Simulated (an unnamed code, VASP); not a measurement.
# Cross-check of WS2 between VASP and the unnamed code

One calculation is typed for both programs; each brings its own data sets. How far apart do they land? The cell is taken from a series of runs on this material, whose earlier steps may have relaxed, scaled, displaced or heated it; both programs get it as it stands. Other levels of theory on this material are compared in a session of their own.

Calculated with the unnamed code; plane waves, with VASP 6.6.1 beside it; PBE, spin-orbit coupling.

**1. The structure**

The cell holds 3 atoms: 1 W and 2 S. Its edges and angles: a = 3.159 Å, b = 3.159 Å, c = 29.500 Å, α = 90.0°, β = 90.0°, γ = 120.0°. Vacuum lies along c.

As a file:

```xyz
3
Lattice="3.1594 0.0000 0.0000 -1.5797 2.7361 0.0000 0.0000 0.0000 29.5000" Properties=species:S:1:pos:R:3
W     0.0000    1.8241   14.7500
S     1.5797    0.9120   16.3261
S     1.5797    0.9120   13.1739
```

**2. VASP: single point, PBE, spin-orbit coupling**

A single point takes one fixed geometry, so differences don't come from the geometry; what else differs is listed under the comparison.

Lines of VASP's logs that name or quote its potential files are left out.

INCAR reads:

```
SYSTEM = WS2
PREC = Accurate
ENCUT = 520
EDIFF = 1E-06
NELM = 200
ISMEAR = 0
SIGMA = 0.01
LREAL = .FALSE.
ALGO = Normal
GGA = PE
LNONCOLLINEAR = .TRUE.
MAGMOM = 0 0 0 0 0 0 0 0 0
NBANDS = 30
GGA_COMPAT = .FALSE.
LASPH = .TRUE.
LSORBIT = .TRUE.
LMAXMIX = 4
LORBIT = 11
LWAVE = .FALSE.
LCHARG = .FALSE.
ISIF = 2
LDIPOL = .TRUE.
IDIPOL = 3
DIPOL = 0.5 0.5 0.5
LVHAR = .TRUE.
EFERMI = MIDGAP
NELMDL = -8
KPAR = 2
```

POSCAR reads:

```
WS2
1.0
    3.1593966215      0.0000000000      0.0000000000
   -1.5796983107      2.7361177348      0.0000000000
    0.0000000000      0.0000000000     29.5000000000
W S
1 2
Direct
    0.3333333333      0.6666666667      0.5000000000
    0.6666666666      0.3333333334      0.5534272555
    0.6666666666      0.3333333334      0.4465727445
```

KPOINTS reads:

```
Automatic mesh
0
Gamma
9 9 1
0 0 0
```

The projector-augmented-wave data sets are W and S (PBE family, release 64).

On the command line:

```console
$ mpirun -np 2 vasp_ncl
```

Numbers of over 12 decimals in the logs are rounded to 6 here.

The log of the run:

```text
[banner, memory and clock lines left out]
running    2 mpi-ranks, on    1 nodes
 distrk:  each k-point on    1 cores,    2 groups
 distr:  one band on    1 cores,    1 groups

 POSCAR found type information on POSCAR W S
 POSCAR found :  2 types and       3 ions
 LDA part: xc-table for (Slater+PW92), standard interpolation
 POSCAR, INCAR and KPOINTS ok, starting setup
 FFT: planning ... GRIDC
 FFT: planning ... GRID_SOFT
 FFT: planning ... GRID
 WAVECAR not read
 entering main loop
       N       E                     dE             d eps       ncg     rms          rms(c)
DAV:   1     0.143830220233E+03    0.14383E+03   -0.56477E+03  1188   0.852E+02
DAV:   2    -0.270913558431E+01   -0.14654E+03   -0.13533E+03  1848   0.174E+02
DAV:   3    -0.247056561417E+02   -0.21997E+02   -0.21828E+02  1558   0.777E+01
DAV:   4    -0.252866732766E+02   -0.58102E+00   -0.57817E+00  1562   0.157E+01
DAV:   5    -0.253001509252E+02   -0.13478E-01   -0.13465E-01  1472   0.237E+00
DAV:   6    -0.253007249253E+02   -0.57400E-03   -0.57394E-03  1564   0.494E-01
DAV:   7    -0.253007523136E+02   -0.27388E-04   -0.27387E-04  1548   0.100E-01
DAV:   8    -0.253007537528E+02   -0.14393E-05   -0.14391E-05  1462   0.225E-02    0.281E+01
DAV:   9    -0.240937077262E+02    0.12070E+01   -0.31685E+00  1646   0.133E+01    0.123E+01
DAV:  10    -0.239498820662E+02    0.14383E+00   -0.10932E+00  1442   0.873E+00    0.653E+00
DAV:  11    -0.238842285022E+02    0.65654E-01   -0.15038E-01  1448   0.325E+00    0.117E+00
DAV:  12    -0.238807488102E+02    0.34797E-02   -0.28215E-02  1506   0.119E+00    0.521E-01
DAV:  13    -0.238790521317E+02    0.16967E-02   -0.45844E-03  1494   0.463E-01    0.183E-01
DAV:  14    -0.238784397811E+02    0.61235E-03   -0.16874E-03  1588   0.266E-01    0.175E-01
[...]
DAV:  21    -0.238785714453E+02   -0.16442E-04   -0.38641E-07  1200   0.291E-03    0.119E-03
DAV:  22    -0.238785861469E+02   -0.14702E-04   -0.21786E-07  1046   0.177E-03    0.153E-03
DAV:  23    -0.238785999826E+02   -0.13836E-04   -0.99752E-07  1156   0.255E-03    0.150E-03
DAV:  24    -0.238786057376E+02   -0.57550E-05   -0.93268E-08  1068   0.104E-03    0.111E-03
DAV:  25    -0.238786115097E+02   -0.57721E-05   -0.17304E-07  1076   0.110E-03    0.253E-04
DAV:  26    -0.238786133112E+02   -0.18016E-05   -0.33339E-08  1024   0.591E-04    0.367E-04
DAV:  27    -0.238786145502E+02   -0.12390E-05   -0.14722E-08   912   0.425E-04    0.181E-04
DAV:  28    -0.238786152479E+02   -0.69763E-06   -0.88975E-09   898   0.313E-04
   1 F= -.23878615E+02 E0= -.23878615E+02  d E =0.000000E+00  mag=     0.0000     0.0000    -0.0000
```

OUTCAR, selected parts (step 2):

```text
ion  position               nearest neighbor table
   1  0.333  0.667  0.500-   2 2.41   3 2.41   2 2.41   3 2.41   2 2.41   3 2.41
   2  0.667  0.333  0.553-   1 2.41   1 2.41   1 2.41
   3  0.667  0.333  0.447-   1 2.41   1 2.41   1 2.41

  LATTYP: Found a hexagonal cell.
 ALAT       =     3.1593966215
 C/A-ratio  =     9.3372259118

 Subroutine GETGRP returns: Found 12 space group operations
 (whereof 12 operations were pure point group operations)

The static configuration has the point symmetry D_3h.

 Found     19 irreducible k-points:

   k-points           NKPTS =     19   k-points in BZ     NKDIM =     19   number of bands    NBANDS=     30

   dimension x,y,z NGX =    24 NGY =   24 NGZ =  224
   dimension x,y,z NGXF=    48 NGYF=   48 NGZF=  448

   ENCUT  =  520.0 eV  38.22 Ry    6.18 a.u.   5.87  5.87 54.85*2*pi/ulx,y,z

   NELECT =      18.0000    total number of electrons

 k-points in reciprocal lattice and weights: Automatic mesh
   0.00000000  0.00000000  0.00000000       0.012
   0.11111111  0.00000000  0.00000000       0.037
  -0.11111111 -0.00000000  0.00000000       0.037
   0.22222222  0.00000000  0.00000000       0.037
  -0.22222222 -0.00000000  0.00000000       0.037
   0.33333333  0.00000000  0.00000000       0.037
  -0.33333333 -0.00000000  0.00000000       0.037
   0.44444444  0.00000000  0.00000000       0.037
  -0.44444444 -0.00000000  0.00000000       0.037
[...]
-0.33333333 -0.22222222  0.00000000       0.074
   0.33333333  0.33333333  0.00000000       0.025

 dipolmoment           0.000000      0.000000     -0.000000 electrons x Angstroem

 average (electrostatic) potential at core
       1 -48.9475       2 -94.7491       3 -94.7491

 E-fermi :  -2.2400

 k-point     1 :       0.0000    0.0000    0.0000
  band No.  band energies     occupation
    ...
     14      -4.9538      1.00000
     15      -4.7304      1.00000
     16      -4.7304      1.00000
     17      -3.4036      1.00000
     18      -3.4036      1.00000
     19      -0.4228      0.00000
     20      -0.4228      0.00000
     21      -0.3960      0.00000
     22      -0.3960      0.00000
     23      -0.1270      0.00000
    ...

 k-point     2 :       0.1111    0.0000    0.0000
  band No.  band energies     occupation
    ...
     14      -5.1544      1.00000
     15      -4.6503      1.00000
     16      -4.6503      1.00000
     17      -3.5104      1.00000
     18      -3.5104      1.00000
     19      -0.7454      0.00000
     20      -0.7454      0.00000
     21      -0.4461      0.00000
     22      -0.4461      0.00000
     23      -0.3496      0.00000
    ...

 k-point     3 :      -0.1111   -0.0000    0.0000
  band No.  band energies     occupation
    ...
     14      -5.1544      1.00000
     15      -4.6503      1.00000
     16      -4.6503      1.00000
     17      -3.5104      1.00000
     18      -3.5104      1.00000
     19      -0.7454      0.00000
     20      -0.7454      0.00000
     21      -0.4461      0.00000
     22      -0.4461      0.00000
     23      -0.3496      0.00000
    ...

  Total        0.7172213      0.7172213      0.1000627      0.0000000      0.0000000      0.0000000
  in kB        4.5061207      4.5061207      0.6286689      0.0000000      0.0000000      0.0000000
  external PRESSURE =       3.2136368 kB  Pullay stress =       0.0000000 kB

  energy-cutoff  :      520.00
  volume of cell :      255.01
      direct lattice vectors                 reciprocal lattice vectors
     3.159396622  0.000000000  0.000000000     0.316516133  0.182740674  0.000000000
    -1.579698311  2.736117735  0.000000000     0.000000000  0.365481349  0.000000000
     0.000000000  0.000000000 29.500000000     0.000000000  0.000000000  0.033898305

 POSITION                                       TOTAL-FORCE (eV/Angst)
 -----------------------------------------------------------------------------------
     -0.00000      1.82408     14.75000         0.000000     -0.000000      0.000000
      1.57970      0.91204     16.32610        -0.000000      0.000000      0.040621
      1.57970      0.91204     13.17390         0.000000      0.000000     -0.040621
 -----------------------------------------------------------------------------------
    total drift:                                0.000000     -0.000000     -0.000000

  FREE ENERGIE OF THE ION-ELECTRON SYSTEM (eV)
  ---------------------------------------------------
  free  energy   TOTEN  =       -23.8786152479 eV

  energy  without entropy=      -23.8786152479  energy(sigma->0) =      -23.87861525

 vacuum level on the upper side and lower side of the slab         2.382         2.382

 Spin-Orbit-Coupling matrix elements
 Ion:    1  E_soc:     -0.3184221
 Ion:    2  E_soc:     -0.0030515
 Ion:    3  E_soc:     -0.0030515

 total charge
# of ion       s       p       d       tot
------------------------------------------
    1        0.565   0.721   4.240   5.526
    2        1.359   2.362   0.000   3.721
    3        1.359   2.362   0.000   3.721
--------------------------------------------------
tot          3.283   5.444   4.240  12.967

 magnetization (x)
# of ion       s       p       d       tot
------------------------------------------
    1        0.000   0.000  -0.000  -0.000
    2       -0.000   0.000   0.000  -0.000
    3        0.000   0.000   0.000   0.000
--------------------------------------------------
tot         -0.000   0.000  -0.000  -0.000

 magnetization (y)
# of ion       s       p       d       tot
------------------------------------------
    1       -0.000   0.000  -0.000   0.000
    2        0.000  -0.000   0.000  -0.000
    3       -0.000   0.000   0.000  -0.000
--------------------------------------------------
tot         -0.000  -0.000  -0.000  -0.000

 magnetization (z)
# of ion       s       p       d       tot
------------------------------------------
    1       -0.000   0.000  -0.000  -0.000
    2        0.000   0.000   0.000   0.000
    3        0.000   0.000   0.000   0.000
--------------------------------------------------
tot         -0.000   0.000  -0.000  -0.000

[... 3 further parts left out ...]
```

**3. The unnamed code: single point, PBE, spin-orbit coupling**

The unnamed code runs on its fully relativistic PAW (standard-fr) files.

The same cell, functional and mesh now go to the unnamed code, which takes its cutoff from its data sets.

input.yaml reads:

```yaml
crystal:
  lattice:
    - [3.1593966215, 0.0, 0.0]
    - [-1.5796983107, 2.7361177348, 0.0]
    - [0.0, 0.0, 29.5]
  atoms:
    - { symbol: W, position: [0.3333333333, 0.6666666667, 0.5] }
    - { symbol: S, position: [0.6666666667, 0.3333333333, 0.5534272555] }
    - { symbol: S, position: [0.6666666667, 0.3333333333, 0.4465727445] }
  periodic: [true, true, false]
kpoints:
  mp_grid: { grid: [9, 9, 1] }
  band_path:
    path: [[0.0, 0.0, 0.0], [0.5, 0.0, 0.0], [0.3333333333, 0.3333333333, 0.0]]
    npoints: 1
hamiltonian:
  xc: pbe
scf:
  occupations: { method: fixed }
  n_extra_bands: 10
magnetization:
  noncollinear: true
  spin_orbit: true
output:
  eigenvalues: true
  forces: true
  stress: true
```

On the command line:

```console
$ dft run input.yaml --threads 3 --pin off --max-ram 92160MiB --backend cuda --events-out ev --progress --plain --runs-dir out --devices 1 --max-vram 13GiB
```

The log of the run:

```text
scf.n_extra_bands = 10 over 26 filled bands (N_el = 26.0): the run solves 36 bands
GPUs: using 1 of 1 available (devices: 1).
Engine: dft, x86_64-unknown-linux-gnu
Pseudopotentials: kind: paw_fr
Pseudopotential: W, paw_fr, valence charge 14, recommended cutoff 420 eV (normal), W.paw#standard-fr
Pseudopotential: S, paw_fr, valence charge 6, recommended cutoff 420 eV (normal), S.paw#standard-fr
Functional definition: PBE
  parameter kappa = 0.804
  parameter beta = 0.066725
  exchange = pbe_x(kappa = kappa, mu = beta*pi^2/3)
  correlation = pbe_c(beta = beta)
non-collinear run that drives no moment, with spin-orbit: no starting moment large enough to seed its density (crystal.atoms[].spin), no starting occupations that ask for one, no magnetisation constraint and no magnetic field, so the semilocal B_xc is pinned to zero
device memory: the entry about to start is reckoned to put 6.2 GiB on a device that reports 56.9 GiB free (of which the cap on the GPU budget leaves the run 13.0 GiB)
GPU FFT provider: cuFFT
GPU libraries: cuBLAS 13.8.2, cuFFT 12.4.0, cuSOLVER 12.3.4
Crystal: 3 atoms, lattice volume = 255.012 Å³
Basis set: ecut = 420 eV, 4935 PW (Γ), exchange–correlation on 48×48×400 points (8 copies of the dense FFT grid, shifted against one another)
Bands: 36, of which v1, the nominal top of the filled ones, is band 26 counted from 1 (25 counted from 0)
Symmetry: 12 space group operations + 12 with time reversal
Magnetic group: BNS 187.210 (UNI 1440), of the structure as read, at distance tolerance 6.3e-5 Å
k-points: 12 of 81 (time reversal used)
Projection manifold: j_resolved (fully-relativistic pseudo-atomic orbitals)
Non-local potential: W, projectors of the file, l = 0: 3, l = 1: 4, l = 2: 4, l = 3: 2
Non-local potential: S, projectors of the file, l = 0: 2, l = 1: 4, l = 2: 4
PAW form: soft (Blöchl's): semilocal exchange-correlation on the pseudo side does not see the compensation charge
PAW one-centre angular grid: W, 590 points (default); XC on 64 Gauss nodes
PAW one-centre angular grid: S, 110 points (default); XC on 64 Gauss nodes
Initial density: superposition of atomic densities (neutral atoms: chi_scale 0, normalization atom)
Initial wavefunctions: pseudopotential atomic-orbital guess
GPU buffer pool allocated for 115200 grid points (all kernels)
GPU transforms: local potential and band sums: pruned to the plane-wave sphere, on 24×24×200
Functional: x = pbe(κ = 0.804, μ = 0.219515), c = pbe(β = 0.066725)
SCF iter   1: F=—  HF=-12216.432038 eV  |F-HF|=—  |Δ(HF+E_count)|=         —  Δρ=2.14e-2  dr2=1.30e0  dr2_m=0.00e0 (ungated)  ethr=3.10e-3  |M|=0.00e0 ∫|m|=0.00e0 μB  |m|>n=0.0e0 m-floor=0.0e0 τ_xc=0.0e0  β_m=0.30  ⟨swp⟩=7.8  Hψ=2767  notcnv=0  defer=67
preconditioner: auto → none  [insulator: Δε(μ)=1.682 eV  Ē_g=9.777 eV  n_scr=16 (ndim 8)  ℏωp=9.9 eV  f_vac=0.756  ε∞_Penn≈2.0]
SCF iter   2: F=—  HF=-12216.086406 eV  |F-HF|=—  |Δ(HF+E_count)|=   3.46e-1  Δρ=1.14e-2  dr2=2.65e-1  dr2_m=0.00e0 (ungated)  ethr=3.10e-3  |M|=0.00e0 ∫|m|=0.00e0 μB  |m|>n=0.0e0 m-floor=0.0e0 τ_xc=0.0e0  β_m=0.39  ⟨swp⟩=3.5  Hψ=953  notcnv=0  defer=65
SCF iter   3: F=—  HF=-12216.055839 eV  |F-HF|=—  |Δ(HF+E_count)|=   3.06e-2  Δρ=6.27e-3  dr2=1.62e-1  dr2_m=0.00e0 (ungated)  ethr=1.02e-3  |M|=0.00e0 ∫|m|=0.00e0 μB  |m|>n=0.0e0 m-floor=0.0e0 τ_xc=0.0e0  β_m=0.35  ⟨swp⟩=4.1  Hψ=890  notcnv=0  defer=71
SCF iter   4: F=—  HF=-12216.036501 eV  |F-HF|=—  |Δ(HF+E_count)|=   1.93e-2  Δρ=3.71e-3  dr2=2.93e-2  dr2_m=0.00e0 (ungated)  ethr=6.22e-4  |M|=0.00e0 ∫|m|=0.00e0 μB  |m|>n=0.0e0 m-floor=0.0e0 τ_xc=0.0e0  β_m=0.40  ⟨swp⟩=3.8  Hψ=818  notcnv=0  defer=72
SCF iter   5: F=—  HF=-12216.034476 eV  |F-HF|=—  |Δ(HF+E_count)|=   2.02e-3  Δρ=1.07e-3  dr2=1.89e-3  dr2_m=0.00e0 (ungated)  ethr=1.13e-4  |M|=0.00e0 ∫|m|=0.00e0 μB  |m|>n=0.0e0 m-floor=0.0e0 τ_xc=0.0e0  β_m=0.51  ⟨swp⟩=3.2  Hψ=799  notcnv=0  defer=72
SCF iter   6: F=—  HF=-12216.034588 eV  |F-HF|=—  |Δ(HF+E_count)|=   1.12e-4  Δρ=1.65e-4  dr2=2.53e-5  dr2_m=0.00e0 (ungated)  ethr=7.27e-6  |M|=0.00e0 ∫|m|=0.00e0 μB  |m|>n=0.0e0 m-floor=0.0e0 τ_xc=0.0e0  β_m=0.58  ⟨swp⟩=3.6  Hψ=944  notcnv=0  defer=72
SCF iter   7: F=—  HF=-12216.034654 eV  |F-HF|=—  |Δ(HF+E_count)|=   6.59e-5  Δρ=3.65e-5  dr2=1.63e-6  dr2_m=0.00e0 (ungated)  ethr=9.73e-8  |M|=0.00e0 ∫|m|=0.00e0 μB  |m|>n=0.0e0 m-floor=0.0e0 τ_xc=0.0e0  β_m=0.75  ⟨swp⟩=3.4  Hψ=928  notcnv=0  defer=72
SCF iter   8: F=—  HF=-12216.034654 eV  |F-HF|=—  |Δ(HF+E_count)|=   3.19e-7  Δρ=8.81e-6  dr2=1.19e-7  dr2_m=0.00e0 (ungated)  ethr=6.26e-9  |M|=0.00e0 ∫|m|=0.00e0 μB  |m|>n=0.0e0 m-floor=0.0e0 τ_xc=0.0e0  β_m=0.74  ⟨swp⟩=3.3  Hψ=941  notcnv=0  defer=72
SCF iter   9: F=-12216.034654 eV  HF=-12216.034654 eV  |F-HF|=3.32e-9  |Δ(HF+E_count)|=   3.12e-9  Δρ=1.82e-6  dr2=6.68e-9  dr2_m=0.00e0 (ungated)  ethr=3.85e-10  |M|=0.00e0 ∫|m|=0.00e0 μB  |m|>n=0.0e0 m-floor=0.0e0 τ_xc=0.0e0  ⟨swp⟩=30.5  Hψ=4633  notcnv=0
SCF 1 converged in 9 iterations: F = -12216.034654 eV  dr2 = 6.68e-9
  greatest PAW one-centre occupation: 1.000 electrons in one spin orbital (limit 2), on the W atom at site 0 (counted from 0), in its partial waves of l = 0
device memory: the entry about to start is reckoned to put 3.9 GiB on a device that reports 51.0 GiB free (of which the cap on the GPU budget leaves the run 13.0 GiB)
NSCF: frozen V_eff on 3 k-points
SCF converged after 9 iterations
Magnetization: |M| = 0.0000 μB,  M = (+0.0000, +0.0000, +0.0000) μB
Absolute magnetization: 0.0000 μB (∫|m|)
  site 0: m = (+0.0000, +0.0000, +0.0000) μB, |m| = 0.0000 μB  (R = 0.99 Å)
  site 1: m = (+0.0000, +0.0000, +0.0000) μB, |m| = 0.0000 μB  (R = 0.99 Å)
  site 2: m = (+0.0000, +0.0000, +0.0000) μB, |m| = 0.0000 μB  (R = 0.99 Å)
Free energy (F): -12216.034654 eV
Harris-Foulkes:  -12216.034654 eV  (|F-HF|=3.32e-9)
Internal energy: -12216.034654 eV  (E = F + TS)
E sigma→0 (E₀):  -12216.034654 eV
Fermi energy:    -5.467091 eV
--- Per-component energies (eV) ---
  E_band       = -625.052222
  E_kinetic    = 666.317657
  E_local      = -43584.701376  (includes V_loc(G=0)·N_el)
  E_nonlocal   = 52.421941
  E_hartree    = 21394.797909
  E_xc         = -461.881905
  E_vxc        = -414.941356  (∫ρ·V_xc dr)
  E_paw        = -9783.775681  (= ΣΔE_a)
  E_vpaw       = -133.747897  (= ΣTr[D̂ρ^β])
  E_aug_tail   = -0.000064  (compensation charges beyond the density's cutoff)
  E_ewald      = 19500.786864
  E_smearing   = -0.000000  (= −TS)
  E_closure    = 0.000000  (closes the sum)
  Σ components = -12216.034654   (vs F -12216.034654, Δ=0.00e0)
--- Forces (eV/Å), atoms counted from 1 ---
  atom   1  W      0.00000000    -0.00000000     0.00000000
  atom   2  S      0.00000000     0.00000000     0.09698503
  atom   3  S      0.00000000     0.00000000    -0.09698503
  max |Σ_I F_I| component: 8.10e-17 eV/Å
--- 2D stress c σ (N/m, compression-positive) ---
        1.764859       0.000000       0.000000
        0.000000       1.764859       0.000000
        0.000000       0.000000       0.000000
  P = ½ c Tr σ = 1.7649 N/m
--- Band table (eV; the first three rows and the last of 12) ---
  k-point 0: bands = [... 22 lower, -7.1419, -7.1419, -5.7869, -5.7869, -2.8253, -2.8253, -2.7981, -2.7981, ... 6 higher]
  k-point 1: bands = [... 22 lower, -7.0584, -7.0584, -5.8937, -5.8937, -3.1464, -3.1464, -2.8439, -2.8439, ... 6 higher]
  k-point 2: bands = [... 22 lower, -7.2747, -7.2747, -6.3978, -6.3978, -3.4889, -3.4889, -3.0271, -3.0271, ... 6 higher]
  k-point 11: bands = [... 22 lower, -8.1543, -8.0848, -5.8877, -5.4671, -3.8063, -3.7710, -2.4079, -2.3797, ... 6 higher]
```

Wall time 10 s (1 × NVIDIA H100 80GB HBM3 (shared by up to 6 runs) with 3 threads of AMD EPYC 7R13 (Zen 3), shared host); peak memory 1 GiB.

**4. Side by side**

Known differences besides the potentials themselves: spin-orbit coupling enters by fully relativistic files in the unnamed code and inside the spheres in VASP; fixed occupations in the unnamed code, narrow Gaussian smearing in VASP; the unnamed code cuts the interaction across the vacuum, VASP repeats the sheet with a dipole correction (LDIPOL); the data sets hold 26 valence electrons in the unnamed code (on its fully relativistic PAW (standard-fr) files) and 18 in VASP; the cutoff is 420 eV in the unnamed code and 520 eV in VASP. Total energies have different zeros and are not compared.

Both answers:

| quantity | unnamed code | VASP | difference |
| --- | --- | --- | --- |
| gap on the k mesh (eV) | 1.661 | 1.649 | +0.012 |

The largest component of a force difference here is 56 meV/Å. A gap on the mesh is an upper bound, since the band edges may lie between its points. Where the cell holds vacuum, a pressure given here is an average over it and none of the material.

**5. What came out**

| Item | Value |
| --- | --- |
| r.m.s. force difference (single point, PBE, spin-orbit coupling) | 27 meV/Å |

The r.m.s. force difference is 27 meV/Å (single point, PBE, spin-orbit coupling), beyond the 12 meV/Å picked in this series as the mark of a large difference. The data sets hold unlike numbers of valence electrons (26 in the unnamed code and 18 in VASP), so part of the differences may come from the potentials. What causes the difference of the single point, PBE, spin-orbit coupling pair stays open here. 7 further pairs of this series are not shown here. How closely two codes agree says nothing of how well the functional describes the real material.

[Lines on the potential files, build, host, timing and source positions are cut from VASP's logs without a mark.]

[Logs are printed without paths, hosts, clocks, repeated set-up lines and the standing remarks that a program may print on its own settings, such as how far it seeks lower states.]

[Hosts, paths, dates, database ids (printed as entryN), source tags and the programs' standing remarks are cut or masked in the printed files.]

[VASP runs that did not converge can be left out without a line of their own.]
